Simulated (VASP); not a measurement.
Wanted: the native input for a VASP 6.6.1 run.

| Quantity | Value |
| --- | --- |
| Task | single point |
| Functional | PBEsol |
| Potentials or basis | VASP PAW PBE potentials, release 64 (Gd, O) |
| Cutoff | 520 eV |
| k mesh | 7 × 7 × 7 |
| Occupations | gaussian, width 0.05 eV |
| Spin | collinear spin, zero start |
| Starting moments | [0.0, 0.0] μB |
| Hubbard terms | Gd f U = 8 eV |
| Further INCAR settings | ALGO = Normal; EDIFF = 1e-07; NBANDS = 23 |

The structure of GdO lies in POSCAR:

```
GdO
1.0
    2.8018137600      0.0000000000      0.0000000000
    0.0000000000      2.8018137600      0.0000000000
    0.0000000000      0.0000000000      2.8018137600
Gd O
1 1
Direct
    0.0000000000      0.0000000000      0.0000000000
    0.5000000000      0.5000000000      0.5000000000
```

The cell comes from a database or a generator and needn't be the stable form of this composition.

The input as run:

INCAR

```
SYSTEM = GdO
ALGO = Normal
EDIFF = 1E-7
ENCUT = 520
GGA = PS
ISIF = 2
ISMEAR = 0
ISPIN = 2
LASPH = .TRUE.
LCHARG = .FALSE.
LDAU = .TRUE.
LDAUJ = 0 0
LDAUL = 3 -1
LDAUPRINT = 1
LDAUTYPE = 2
LDAUU = 8 0
LMAXMIX = 6
LORBIT = 11
LREAL = .FALSE.
LWAVE = .FALSE.
MAGMOM = 0 0
NBANDS = 23
NELM = 100
PREC = Accurate
SIGMA = 0.05
```

KPOINTS

```
k-points
0
G
  7 7 7
  0 0 0
```

Potentials or basis: VASP PAW PBE potentials, release 64 (Gd, O).

Run with:

```bash
$ cat potpaw_PBE.64/Gd/POTCAR potpaw_PBE.64/O/POTCAR > POTCAR
$ mpirun -np 1 vasp_std > vasp.out
```

It gave:

The pressure is 42.0 GPa and the band gap on the k mesh is none (metal or under the smearing width). The net moment is -7.22 μB per cell. The site moments are Gd -6.99; O +0.04 μB and the valence electrons inside the program's atomic spheres are Gd 15.61; O 5.05.

Caveat: the pressure on the cell as given is tens of GPa; the PAW data sets were made with another functional, which shifts forces and pressure a little; spin-orbit coupling is left out, which moves the levels of the heavy elements; a cell with one magnetic atom can't hold antiferromagnetic order, which such compounds often take.

Wall time 61 s on 1 thread of Intel(R) Xeon(R) Platinum 8488C (Sapphire Rapids), with other jobs on the host, peak memory 0.16 GiB.
